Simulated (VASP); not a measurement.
# GdP (rocksalt type) (Fm-3m) in VASP: further runs, part 2 of 2

VASP 6.6.1.

## Step 4: Single point, PBEsol, collinear spin, ferromagnetic start (18.06 Å³/atom)

This run uses another cell than the first one, of 18.06 Å³/atom.

INCAR

```
SYSTEM = GdP
PREC     = Accurate       ! precision mode
ENCUT    = 520            ! plane-wave cutoff, eV
EDIFF    = 1E-6           ! SCF threshold, eV
ISMEAR   = -1             ! smearing method
SIGMA    = 0.05           ! smearing width, eV
LREAL    = .FALSE.        ! projectors in reciprocal space
LASPH    = .TRUE.         ! aspherical terms in the spheres
NELM     = 150            ! most SCF steps
ALGO     = Normal         ! electronic algorithm
ISIF     = 2              ! what is computed and relaxed
LWAVE    = .FALSE.        ! write WAVECAR
LCHARG   = .FALSE.        ! write CHGCAR
ISPIN    = 2              ! spin polarisation
MAGMOM   = 7 0            ! initial moments
LORBIT   = 11             ! projections on sites
LMAXMIX  = 6              ! l up to which the mixer works
GGA      = PS             ! functional
NBANDS   = 22             ! bands
```

KPOINTS

```
Automatic mesh
0
G
  13 13 13
  0 0 0
```

POSCAR

```
GdP
1.0
    0.0000000000      2.6236311740      2.6236311740
    2.6236311740      0.0000000000      2.6236311740
    2.6236311740      2.6236311740      0.0000000000
Gd P
1 1
Direct
    0.0000000000      0.0000000000      0.0000000000
    0.5000000000      0.5000000000      0.5000000000
```

Potentials or basis: VASP PAW PBE potentials, release 64 (Gd, P).

Started as:

```sh
$ cat potpaw_PBE.64/Gd/POTCAR potpaw_PBE.64/P/POTCAR > POTCAR
$ mpirun -np 1 vasp_std > vasp.out
```

OUTCAR:

```text
SYSTEM = GdP
   PREC = Accurate
   ENCUT = 520
   EDIFF = 1E-6
   ISMEAR = -1
   LREAL = .FALSE.
   LASPH = .TRUE.
   NELM = 150
   ISIF = 2
   ISPIN = 2
   LORBIT = 11
   GGA = PS

 ion  position               nearest neighbor table
   1  0.000  0.000  0.000-   2 2.62   2 2.62   2 2.62   2 2.62   2 2.62   2 2.62
   2  0.500  0.500  0.500-   1 2.62   1 2.62   1 2.62   1 2.62   1 2.62   1 2.62

  LATTYP: Found a face centered cubic cell.
 ALAT       =     5.2472623480

  Lattice vectors:

 A1 = (   0.0000000000,   2.6236311740,   2.6236311740)
 A2 = (   2.6236311740,   0.0000000000,   2.6236311740)
 A3 = (   2.6236311740,   2.6236311740,   0.0000000000)

Analysis of symmetry for initial positions (statically):
=====================================================================
 Subroutine PRICEL returns:
 Original cell was already a primitive cell.
[... 802 lines left out ...]
      3     -12.8956      1.00000
      4     -12.8956      1.00000
      5      -5.1523      1.00000
      6       5.6838      0.97520
[... 589 lines left out ...]
     21      16.5900      0.00000
     22      16.8941      0.00000

 [... further k-points ...]

------------------------ aborting loop because EDIFF is reached ----------------------------------------

  FORCE on cell =-STRESS in cart. coord.  units (eV):
  Direction    XX          YY          ZZ          XY          YZ          ZX
  --------------------------------------------------------------------------------------
  -------------------------------------------------------------------------------------
  Total        6.5349297      6.5349297      6.5349297      0.0000000      0.0000000      0.0000000
  in kB      289.8765990    289.8765990    289.8765990      0.0000000      0.0000000      0.0000000
  external PRESSURE =     289.8765990 kB  Pullay stress =       0.0000000 kB

 VOLUME and BASIS-vectors are now :
 -----------------------------------------------------------------------------
  energy-cutoff  :      520.00
  volume of cell :       36.12
      direct lattice vectors                 reciprocal lattice vectors
     0.000000000  2.623631174  2.623631174    -0.190575568  0.190575568  0.190575568
     2.623631174  0.000000000  2.623631174     0.190575568 -0.190575568  0.190575568
     2.623631174  2.623631174  0.000000000     0.190575568  0.190575568 -0.190575568

 POSITION                                       TOTAL-FORCE (eV/Angst)
 -----------------------------------------------------------------------------------
      0.00000      0.00000      0.00000         0.000000      0.000000     -0.000000
      2.62363      2.62363      2.62363         0.000000      0.000000      0.000000
 -----------------------------------------------------------------------------------
    total drift:                               -0.000000      0.000000      0.000000

  FREE ENERGIE OF THE ION-ELECTRON SYSTEM (eV)
  ---------------------------------------------------
  free  energy   TOTEN  =       -20.3834622254 eV

  energy  without entropy=      -20.3806552445  energy(sigma->0) =      -20.38205873

 total charge

# of ion       s       p       d       f       tot
--------------------------------------------------
    1        2.041   5.639   0.754   6.970  15.403
    2        1.054   1.612   0.000   0.000   2.666
--------------------------------------------------
tot          3.095   7.251   0.754   6.970  18.069

 magnetization (x)

# of ion       s       p       d       f       tot
--------------------------------------------------
    1       -0.004  -0.074   0.085   6.757   6.764
    2       -0.012  -0.073   0.000   0.000  -0.085
--------------------------------------------------
tot         -0.016  -0.147   0.085   6.757   6.679
```

OSZICAR:

```text
N       E                     dE             d eps       ncg     rms          rms(c)
DAV:   1     0.123380926242E+03    0.12338E+03   -0.81577E+03 10320   0.533E+03
DAV:   2    -0.147545552438E+01   -0.12486E+03   -0.10921E+03 10220   0.414E+02
[... 35 lines left out ...]
DAV:  38    -0.203834604084E+02   -0.52992E-04   -0.39558E-04 13336   0.370E-01    0.225E-01
DAV:  39    -0.203834858715E+02   -0.25463E-04   -0.82773E-05 13264   0.289E-01    0.269E-01
DAV:  40    -0.203834805010E+02    0.53704E-05   -0.85613E-05 11402   0.272E-01    0.293E-01
DAV:  41    -0.203834704999E+02    0.10001E-04   -0.12765E-05 11034   0.136E-01    0.100E-01
DAV:  42    -0.203834623344E+02    0.81655E-05   -0.27415E-05  9440   0.270E-01    0.463E-02
DAV:  43    -0.203834622254E+02    0.10896E-06   -0.69312E-06 11132   0.243E-02
   1 F= -.20383462E+02 E0= -.20382059E+02  d E =-.280698E-02  mag=     6.9182
```

Wall time 5.2 min (1 thread of Intel Xeon 6975P-C (Granite Rapids), shared host); peak memory 0.26 GiB.

Results:

| Item | Value |
| --- | --- |
| Free energy | -20.3835 eV |
| Pressure | 29.0 GPa |
| Net moment | 6.92 μB per cell |
| Site moments | Gd +6.76; P -0.09 μB |
| Valence electrons inside the program's atomic spheres | Gd 15.40; P 2.67 |

Caveat: the cell stands under pressure; the PAW data sets were made with another functional, which shifts forces and pressure a little; spin-orbit coupling is left out, which moves the levels of the heavy elements; a cell with one magnetic atom can't hold antiferromagnetic order, which such compounds often take; semilocal functionals describe open f shells poorly, which spoils levels, moments and volumes.

## Step 5: Single point, PBEsol, collinear spin, ferromagnetic start (18.06 Å³/atom)

This run uses another cell than the first one, of 18.06 Å³/atom.

INCAR

```
  PREC = Accurate
  ENCUT = 520
  EDIFF = 1E-7
  ISMEAR = -1
  SIGMA = 0.05
  LREAL = False
  LASPH = True
  NELM = 150
  ALGO = Normal
  ISIF = 2
  LWAVE = False
  LCHARG = False
  ISPIN = 2
  MAGMOM = 7 0
  LORBIT = 11
  LMAXMIX = 6
  GGA = PS
  NBANDS = 22
```

KPOINTS

```
Automatic mesh
0
Gamma
  13 13 13
```

POSCAR is that of step 4.

Started as:

```sh
$ cat potpaw_PBE.64/Gd/POTCAR potpaw_PBE.64/P/POTCAR > POTCAR
$ mpirun -np 1 vasp_std > vasp.out
```

Run time: 4.7 min. Hardware: 1 thread of Intel Xeon 6975P-C (Granite Rapids), shared host; peak memory 0.26 GiB.

The run converged. Its results:

- Free energy: -20.3835 eV
- Pressure: 28.9 GPa
- Net moment: 6.92 μB per cell
- Site moments: Gd +6.76; P -0.09 μB
- Valence electrons inside the program's atomic spheres: Gd 15.40; P 2.67

Levels at points of the mesh, in eV from the Fermi level:
Spin up:
```
           k point  band 11  band 12  band 13  band 14  band 15  band 16  band 17  band 18  band 19  band 20
(0.00, 0.00, 0.00)    -3.22    -3.22     1.04     1.04     1.04     1.39     1.39     1.39     2.17     2.17
```
Spin down:
| k point | band 5 | band 6 | band 7 | band 8 | band 9 | band 10 | band 11 | band 12 |
| --- | --- | --- | --- | --- | --- | --- | --- | --- |
| (0.00, 0.00, 0.00) | -11.02 | -0.18 | -0.18 | -0.18 | 1.60 | 1.62 | 1.62 | 1.62 |

Caveat: the cell stands under pressure; the PAW data sets were made with another functional, which shifts forces and pressure a little; spin-orbit coupling is left out, which moves the levels of the heavy elements; a cell with one magnetic atom can't hold antiferromagnetic order, which such compounds often take; semilocal functionals describe open f shells poorly, which spoils levels, moments and volumes. The state reached can hang on the start; a lower one may exist.

## Step 6: Single point, PBEsol, collinear spin, ferromagnetic start (20.32 Å³/atom)

This run uses another cell than the first one, of 20.32 Å³/atom.

INCAR

```
PREC = Accurate
ENCUT = 520
EDIFF = 1E-7
ISMEAR = -1
SIGMA = 0.05
LREAL = F
LASPH = T
NELM = 150
ALGO = Normal
ISIF = 2
LWAVE = F
LCHARG = F
ISPIN = 2
MAGMOM = 7 0
LORBIT = 11
LMAXMIX = 6
GGA = PS
NBANDS = 22
```

KPOINTS is that of step 5.

POSCAR

```
GdP
1.0
    0.0000000000      2.7286863814      2.7286863814
    2.7286863814      0.0000000000      2.7286863814
    2.7286863814      2.7286863814      0.0000000000
Gd P
1 1
Direct
    0.0000000000      0.0000000000      0.0000000000
    0.5000000000      0.5000000000      0.5000000000
```

Potentials or basis: VASP PAW PBE potentials, release 64 (Gd, P).

Started as:

```sh
$ cat potpaw_PBE.64/Gd/POTCAR potpaw_PBE.64/P/POTCAR > POTCAR
$ mpirun -np 1 vasp_std > vasp.out
```

Run time: 5.8 min. Hardware: 1 thread of Intel Xeon 6975P-C (Granite Rapids), shared host; peak memory 0.3 GiB.

It converged, with:

```yaml
Free_energy: -20.9272 eV
Pressure: 11.1 GPa
Net_moment: 6.95 μB per cell
Site_moments: Gd +6.79; P -0.07 μB
Valence_electrons_inside_the_program's_atomic_spheres: Gd 15.27; P 2.61
```

Levels at points of the mesh, in eV from the Fermi level:
Spin up:
| k point | band 12 | band 13 | band 14 | band 15 | band 16 | band 17 | band 18 | band 19 |
| --- | --- | --- | --- | --- | --- | --- | --- | --- |
| (0.00, 0.00, 0.00) | -3.52 | 1.09 | 1.09 | 1.09 | 1.23 | 1.23 | 1.23 | 2.20 |
Spin down:
| k point | band 4 | band 5 | band 6 | band 7 | band 8 | band 9 | band 10 | band 11 | band 12 | band 13 |
| --- | --- | --- | --- | --- | --- | --- | --- | --- | --- | --- |
| (0.00, 0.00, 0.00) | -19.05 | -10.61 | -0.17 | -0.17 | -0.17 | 1.43 | 1.77 | 1.77 | 1.77 | 1.81 |

Caveat: the cell stands under pressure; the PAW data sets were made with another functional, which shifts forces and pressure a little; spin-orbit coupling is left out, which moves the levels of the heavy elements; a cell with one magnetic atom can't hold antiferromagnetic order, which such compounds often take; semilocal functionals describe open f shells poorly, which spoils levels, moments and volumes. The state reached can hang on the start; a lower one may exist.

## Step 7: Summary

| cell | gap on the mesh (eV) | pressure (GPa) | moment (μB) |
| --- | --- | --- | --- |
| a = 3.172 Å, angles 60.0°, 2 atoms | none | 202.5 | 6.80 |
| a = 3.371 Å, angles 60.0°, 2 atoms | none | 110.4 | 6.83 |
| a = 3.710 Å, angles 60.0°, 2 atoms | none | 28.9 | 6.92 |
| a = 3.859 Å, angles 60.0°, 2 atoms | none | 11.1 | 6.95 |

Alike in all rows: task single point; level PBEsol; potentials or basis VASP PAW PBE potentials, release 64 (Gd, P); spin collinear, ferromagnetic start; k mesh 13 × 13 × 13; cutoff (eV) 520; smearing fermi-dirac 0.05 eV.

Caveats: the cell stands under pressure; the PAW data sets were made with another functional, which shifts forces and pressure a little; spin-orbit coupling is left out, which moves the levels of the heavy elements; a cell with one magnetic atom can't hold antiferromagnetic order, which such compounds often take; semilocal functionals describe open f shells poorly, which spoils levels, moments and volumes.

Absolute energies hang on the potentials; compare differences alone.
